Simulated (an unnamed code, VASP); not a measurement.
# Cross-check of Mo20N (N/Mo(100)) between VASP and the unnamed code

Aim: how closely do two programs agree when they are given the same cell, functional and k mesh? The cell is taken from a series of runs on this material, whose earlier steps may have relaxed, scaled, displaced or heated it; both programs get it as it stands. Other levels of theory on this material are compared in a session of their own.

Program: the unnamed code. Level of theory: plane waves, with VASP 6.6.1 beside it; RPBE. Results are calculated unless marked as measured.

**1. Starting point**

The cell holds 21 atoms: 20 Mo and 1 N. Cell: a = 6.300 Å, b = 6.300 Å, c = 24.553 Å, α = 90.0°, β = 90.0°, γ = 90.0°. Vacuum lies along c.

**2. VASP: single point, RPBE**

With cell and atoms fixed, the geometry can't cause a difference; cores, projectors, grids and the points listed under the comparison can.

Lines of VASP's logs that name or quote its potential files are left out.

The input, INCAR:

```
SYSTEM = Mo20N
PREC = Accurate
ENCUT = 520
EDIFF = 1E-06
NELM = 120
ISMEAR = -1
SIGMA = 0.1
LREAL = .FALSE.
ALGO = Normal
GGA = RP
NBANDS = 176
LASPH = .TRUE.
LORBIT = 11
LWAVE = .FALSE.
LCHARG = .FALSE.
ISIF = 2
LDIPOL = .TRUE.
IDIPOL = 3
DIPOL = 0.5 0.5 0.5
LVHAR = .TRUE.
GGA_COMPAT = .FALSE.
NELMDL = -8
KPAR = 4
```

The input, POSCAR:

```
Mo20N
1.0
    6.3000000000      0.0000000000      0.0000000000
    0.0000000000      6.3000000000      0.0000000000
    0.0000000000      0.0000000000     24.5534437742
Mo N
20 1
Direct
    0.0000000000      0.0000000000      0.3665473602
    0.2500000000      0.2500000000      0.4306931483
    0.9963127871      0.9963127871      0.4926687976
    0.2500000000      0.2500000000      0.5515516625
    0.0139906467      0.0139906467      0.6163140228
    0.0000000000      0.5000000000      0.3665473602
    0.2500000000      0.7500000000      0.4306931483
    0.9963127871      0.5036872129      0.4926687976
    0.2500000000      0.7500000000      0.5591848477
    0.0139906467      0.4860093533      0.6163140228
    0.5000000000      0.0000000000      0.3665473602
    0.7500000000      0.2500000000      0.4306931483
    0.5036872129      0.9963127871      0.4926687976
    0.7500000000      0.2500000000      0.5591848477
    0.4860093533      0.0139906467      0.6163140228
    0.5000000000      0.5000000000      0.3665473602
    0.7500000000      0.7500000000      0.4306931483
    0.5036872129      0.5036872129      0.4926687976
    0.7500000000      0.7500000000      0.5591022217
    0.4860093533      0.4860093533      0.6163140228
    0.2500000000      0.2500000000      0.6371612707
```

The input, KPOINTS:

```
Automatic mesh
0
Gamma
5 5 1
0 0 0
```

Potentials, in the order of the species: Mo_sv and N (PBE family, release 64).

Launch:

```bash
$ mpirun -np 4 vasp_std
```

Numbers of over 12 decimals in the logs are rounded to 6 here.

The program printed:

```text
[banner, memory and clock lines left out]
running    4 mpi-ranks, on    1 nodes
 distrk:  each k-point on    1 cores,    4 groups
 distr:  one band on    1 cores,    1 groups

 POSCAR found type information on POSCAR MoN
 POSCAR found :  2 types and      21 ions
|                                                                             |
|               ----> ADVICE to this user running VASP <----                  |
|                                                                             |
|     You have a (more or less) 'large supercell' and for larger cells it     |
|     might be more efficient to use real-space projection operators.         |
|     Therefore, try LREAL= Auto in the INCAR file.                           |
|     Mind: For very accurate calculation, you might also keep the            |
|     reciprocal projection scheme (i.e. LREAL=.FALSE.).                      |
|                                                                             |

|                                                                             |
|               ----> ADVICE to this user running VASP <----                  |
|                                                                             |
|     You enforced a specific xc type in the INCAR file but a different       |
|     [... a line on the potential file left out ...]
|     I HOPE YOU KNOW WHAT YOU ARE DOING!                                     |
|                                                                             |

 LDA part: xc-table for (Slater+PW92), standard interpolation
 POSCAR, INCAR and KPOINTS ok, starting setup
 FFT: planning ... GRIDC
 FFT: planning ... GRID_SOFT
 FFT: planning ... GRID
 WAVECAR not read
 entering main loop
       N       E                     dE             d eps       ncg     rms          rms(c)
DAV:   1     0.310341965719E+04    0.31034E+04   -0.17843E+05  2648   0.145E+03
DAV:   2    -0.934927293193E+02   -0.31969E+04   -0.31115E+04  2400   0.443E+02
DAV:   3    -0.217178086328E+03   -0.12369E+03   -0.11841E+03  2720   0.763E+01
DAV:   4    -0.223003256888E+03   -0.58252E+01   -0.56446E+01  2768   0.118E+01
DAV:   5    -0.223269832221E+03   -0.26658E+00   -0.26322E+00  2824   0.205E+00
DAV:   6    -0.223281631482E+03   -0.11799E-01   -0.11721E-01  2784   0.382E-01
DAV:   7    -0.223282393682E+03   -0.76220E-03   -0.75924E-03  2592   0.789E-02
DAV:   8    -0.223282449725E+03   -0.56043E-04   -0.55900E-04  2448   0.185E-02    0.612E+01
DAV:   9    -0.248578131634E+03   -0.25296E+02   -0.23608E+02  2728   0.379E+01    0.475E+01
DAV:  10    -0.420334902964E+03   -0.17176E+03   -0.14866E+03  2856   0.649E+01    0.758E+01
DAV:  11    -0.251291024177E+03    0.16904E+03   -0.41032E+02  2872   0.447E+01    0.525E+01
DAV:  12    -0.204156328734E+03    0.47135E+02   -0.23345E+02  2896   0.264E+01    0.173E+01
DAV:  13    -0.203945042514E+03    0.21129E+00   -0.55150E+01  2808   0.134E+01    0.130E+01
DAV:  14    -0.203076145508E+03    0.86890E+00   -0.91257E+00  2752   0.819E+00    0.107E+01
[...]
DAV:  33    -0.201986618964E+03   -0.45764E-04   -0.53296E-06  1856   0.505E-03    0.741E-03
DAV:  34    -0.201986637792E+03   -0.18828E-04   -0.51013E-06  1752   0.405E-03    0.353E-03
DAV:  35    -0.201986643231E+03   -0.54394E-05   -0.84705E-07  1696   0.171E-03    0.262E-03
DAV:  36    -0.201986654210E+03   -0.10978E-04   -0.61238E-07  1576   0.210E-03    0.216E-03
DAV:  37    -0.201986658158E+03   -0.39486E-05   -0.28044E-07  1552   0.962E-04    0.164E-03
DAV:  38    -0.201986663761E+03   -0.56023E-05   -0.33154E-07  1544   0.894E-04    0.948E-04
DAV:  39    -0.201986667489E+03   -0.37287E-05   -0.19767E-07  1496   0.580E-04    0.821E-04
DAV:  40    -0.201986668164E+03   -0.67427E-06   -0.40986E-08  1256   0.622E-04
   1 F= -.20198667E+03 E0= -.20160314E+03  d E =-.767053E+00
```

OUTCAR, selected parts (step 2):

```text
ion  position               nearest neighbor table
   1  0.000  0.000  0.367-   2 2.73   7 2.73  12 2.73  17 2.73   3 3.10   6 3.15  11 3.15   6 3.15
                            11 3.15
   2  0.250  0.250  0.431-   3 2.72   8 2.72  13 2.72  18 2.72  11 2.73   6 2.73  16 2.73   1 2.73
                             4 2.97  12 3.15   7 3.15   7 3.15  12 3.15
   3  0.996  0.996  0.493-  17 2.67   4 2.68  12 2.70   7 2.70   2 2.72  19 2.73   9 2.76  14 2.76
                             5 3.04   1 3.10  13 3.10   8 3.10  13 3.20   8 3.20
   4  0.250  0.250  0.552-  21 2.10  10 2.64  15 2.64  20 2.64   5 2.64   8 2.68  18 2.68   3 2.68
                            13 2.68   2 2.97   9 3.16  14 3.16   9 3.16  14 3.16
   5  0.014  0.014  0.616-  21 2.16  14 2.64   9 2.64   4 2.64  19 2.74  10 2.97  15 2.97   3 3.04
                            10 3.33  15 3.33
   6  0.000  0.500  0.367-   2 2.73   7 2.73  12 2.73  17 2.73   8 3.10  16 3.15   1 3.15   1 3.15
                            16 3.15
   7  0.250  0.750  0.431-   3 2.70   8 2.70  13 2.70  18 2.70  11 2.73   6 2.73  16 2.73   1 2.73
                            17 3.15   2 3.15   2 3.15  17 3.15   9 3.15
   8  0.996  0.504  0.493-  17 2.67   4 2.68  12 2.70   7 2.70   2 2.72  19 2.73   9 2.76  14 2.76
                            10 3.04   6 3.10  18 3.10   3 3.10  18 3.20   3 3.20
   9  0.250  0.750  0.559-   5 2.64  10 2.64  15 2.64  20 2.64  13 2.76   8 2.76  18 2.76   3 2.76
                            19 3.15  19 3.15   7 3.15   4 3.16   4 3.16
  10  0.014  0.486  0.616-  21 2.16  14 2.64   9 2.64   4 2.64  19 2.74  20 2.97   5 2.97   8 3.04
                             5 3.33  20 3.33
  11  0.500  0.000  0.367-   2 2.73   7 2.73  12 2.73  17 2.73  13 3.10  16 3.15   1 3.15  16 3.15
                             1 3.15
  12  0.750  0.250  0.431-   3 2.70   8 2.70  13 2.70  18 2.70  11 2.73   6 2.73  16 2.73   1 2.73
                            17 3.15   2 3.15  17 3.15   2 3.15  14 3.15
  13  0.504  0.996  0.493-  17 2.67   4 2.68  12 2.70   7 2.70   2 2.72  19 2.73   9 2.76  14 2.76
                            15 3.04  11 3.10  18 3.10   3 3.10  18 3.20   3 3.20
  14  0.750  0.250  0.559-   5 2.64  10 2.64  15 2.64  20 2.64  13 2.76   8 2.76  18 2.76   3 2.76
                            19 3.15  19 3.15  12 3.15   4 3.16   4 3.16
  15  0.486  0.014  0.616-  21 2.16  14 2.64   9 2.64   4 2.64  19 2.74  20 2.97   5 2.97  13 3.04
                             5 3.33  20 3.33
  16  0.500  0.500  0.367-   2 2.73   7 2.73  12 2.73  17 2.73  18 3.10  11 3.15   6 3.15  11 3.15
                             6 3.15
  17  0.750  0.750  0.431-   3 2.67   8 2.67  13 2.67  18 2.67  11 2.73   6 2.73  16 2.73   1 2.73
                            12 3.15   7 3.15  12 3.15   7 3.15  19 3.15
  18  0.504  0.504  0.493-  17 2.67   4 2.68  12 2.70   7 2.70   2 2.72  19 2.73   9 2.76  14 2.76
                            20 3.04  16 3.10  13 3.10   8 3.10  13 3.20   8 3.20
  19  0.750  0.750  0.559-   3 2.73   8 2.73  13 2.73  18 2.73   5 2.74  15 2.74  10 2.74  20 2.74
                            14 3.15   9 3.15  14 3.15   9 3.15  17 3.15
  20  0.486  0.486  0.616-  21 2.16  14 2.64   9 2.64   4 2.64  19 2.74  10 2.97  15 2.97  18 3.04
                            10 3.33  15 3.33
  21  0.250  0.250  0.637-   4 2.10   5 2.16  10 2.16  15 2.16  20 2.16

  LATTYP: Found a simple tetragonal cell.
 ALAT       =     6.3000000000
 C/A-ratio  =     3.8973720277

 Subroutine GETGRP returns: Found  8 space group operations
 (whereof  2 operations were pure point group operations)

The static configuration has the point symmetry C_1h.
 The point group associated with its full space group is C_4v.

 Found      6 irreducible k-points:

   k-points           NKPTS =      6   k-points in BZ     NKDIM =      6   number of bands    NBANDS=    176

   dimension x,y,z NGX =    48 NGY =   48 NGZ =  192
   dimension x,y,z NGXF=    96 NGYF=   96 NGZF=  384

   ENCUT  =  520.0 eV  38.22 Ry    6.18 a.u.  11.71 11.71 45.65*2*pi/ulx,y,z

   NELECT =     285.0000    total number of electrons

 k-points in reciprocal lattice and weights: Automatic mesh
   0.00000000  0.00000000  0.00000000       0.040
   0.20000000  0.00000000  0.00000000       0.160
   0.40000000  0.00000000  0.00000000       0.160
   0.20000000  0.20000000  0.00000000       0.160
   0.40000000  0.20000000  0.00000000       0.320
   0.40000000  0.40000000  0.00000000       0.160

 dipolmoment           0.000000      0.000000     -0.009372 electrons x Angstroem

 average (electrostatic) potential at core
       1 -80.0443       2 -80.1650       3 -80.3343       4 -80.2694       5 -80.2505
       6 -80.0443       7 -80.1669       8 -80.3343       9 -80.2003      10 -80.2505
      11 -80.0443      12 -80.1669      13 -80.3343      14 -80.2003      15 -80.2505
      16 -80.0443      17 -80.1873      18 -80.3343      19 -80.0869      20 -80.2505
      21 -68.3624

 E-fermi :   1.6202

 k-point     1 :       0.0000    0.0000    0.0000
  band No.  band energies     occupation
    ...
    139       1.4123      1.77769
    140       1.4260      1.74907
    141       1.4260      1.74907
    142       1.5724      1.23458
    143       1.6032      1.08457
    144       1.9283      0.08776
    145       1.9283      0.08776
    146       1.9288      0.08739
    147       2.3647      0.00117
    148       2.3647      0.00117
    ...

 k-point     2 :       0.2000    0.0000    0.0000
  band No.  band energies     occupation
    ...
    138       1.2737      1.93931
    139       1.4775      1.61277
    140       1.4993      1.54017
    141       1.6039      1.08098
    142       1.6246      0.97812
    143       1.7355      0.47982
    144       1.8682      0.15455
    145       1.8985      0.11644
    146       1.9884      0.04910
    147       2.0304      0.03253
    ...

 k-point     3 :       0.4000    0.0000    0.0000
  band No.  band energies     occupation
    ...
    138       0.9417      1.99774
    139       1.0184      1.99514
    140       1.3983      1.80381
    141       1.5054      1.51839
    142       1.6745      0.73478
    143       1.7907      0.30744
    144       1.8292      0.22006
    145       1.9572      0.06647
    146       2.0316      0.03217
    147       2.0373      0.03041
    ...

  Total       -8.8041900     -8.8041900      9.2572403      0.0000000      0.0000000      0.0000000
  in kB      -14.4745968    -14.4745968     15.2194377      0.0000000      0.0000000      0.0000000
  external PRESSURE =      -4.5765853 kB  Pullay stress =       0.0000000 kB

  energy-cutoff  :      520.00
  volume of cell :      974.53
      direct lattice vectors                 reciprocal lattice vectors
     6.300000000  0.000000000  0.000000000     0.158730159  0.000000000  0.000000000
     0.000000000  6.300000000  0.000000000     0.000000000  0.158730159  0.000000000
     0.000000000  0.000000000 24.553443774     0.000000000  0.000000000  0.040727484

 POSITION                                       TOTAL-FORCE (eV/Angst)
 -----------------------------------------------------------------------------------
      0.00000      0.00000      9.00000         0.043467      0.043467      0.791626
      1.57500      1.57500     10.57500         0.000000      0.000000     -1.729223
      6.27677      6.27677     12.09672         0.001990      0.001990      0.007950
      1.57500      1.57500     13.54249         0.000000      0.000000     -0.166650
      0.08814      0.08814     15.13263        -0.229524     -0.229524      0.607580
      0.00000      3.15000      9.00000         0.043467     -0.043467      0.791626
      1.57500      4.72500     10.57500         0.000000      0.000000     -1.349801
      6.27677      3.17323     12.09672         0.001990     -0.001990      0.007950
      1.57500      4.72500     13.72991         0.000000      0.000000      0.036606
      0.08814      3.06186     15.13263        -0.229524      0.229524      0.607580
      3.15000      0.00000      9.00000        -0.043467      0.043467      0.791626
      4.72500      1.57500     10.57500         0.000000      0.000000     -1.349801
      3.17323      6.27677     12.09672        -0.001990      0.001990      0.007950
      4.72500      1.57500     13.72991         0.000000      0.000000      0.036606
      3.06186      0.08814     15.13263         0.229524     -0.229524      0.607580
      3.15000      3.15000      9.00000        -0.043467     -0.043467      0.791626
      4.72500      4.72500     10.57500         0.000000     -0.000000     -1.852902
      3.17323      3.17323     12.09672        -0.001990     -0.001990      0.007950
      4.72500      4.72500     13.72788         0.000000      0.000000      0.127071
      3.06186      3.06186     15.13263         0.229524      0.229524      0.607580
      1.57500      1.57500     15.64450         0.000000      0.000000      0.619469
 -----------------------------------------------------------------------------------
    total drift:                                0.000000      0.000000     -0.002042

  FREE ENERGIE OF THE ION-ELECTRON SYSTEM (eV)
  ---------------------------------------------------
  free  energy   TOTEN  =      -201.9866681635 eV

  energy  without entropy=     -201.2196150561  energy(sigma->0) =     -201.60314161

 vacuum level on the upper side and lower side of the slab         5.388         5.431

 total charge
# of ion       s       p       d       tot
------------------------------------------
    1        2.339   6.074   3.900  12.313
    2        2.385   6.202   3.907  12.494
    3        2.380   6.210   3.928  12.517
    4        2.387   6.253   4.063  12.703
    5        2.342   6.132   3.939  12.413
    6        2.339   6.074   3.900  12.313
    7        2.384   6.199   3.926  12.509
    8        2.380   6.210   3.928  12.517
    9        2.394   6.210   3.940  12.543
   10        2.342   6.132   3.939  12.413
   11        2.339   6.074   3.900  12.313
   12        2.384   6.199   3.926  12.509
   13        2.380   6.210   3.928  12.517
   14        2.394   6.210   3.940  12.543
   15        2.342   6.132   3.939  12.413
   16        2.339   6.074   3.900  12.313
   17        2.390   6.202   3.941  12.533
   18        2.380   6.210   3.928  12.517
   19        2.385   6.188   3.920  12.492
   20        2.342   6.132   3.939  12.413
   21        1.270   2.385   0.000   3.655
--------------------------------------------------
tot         48.617 125.709  78.630 252.956

[... 3 further parts left out ...]
```

(Continued in part 2 of 2.)

[Lines on the potential files, build, host, timing and source positions are cut from VASP's logs without a mark.]

[Logs are printed without paths, hosts, clocks, repeated set-up lines and the standing remarks that a program may print on its own settings, such as how far it seeks lower states.]

[Hosts, paths, dates, database ids (printed as entryN), source tags and the programs' standing remarks are cut or masked in the printed files.]

[VASP runs that did not converge can be left out without a line of their own.]
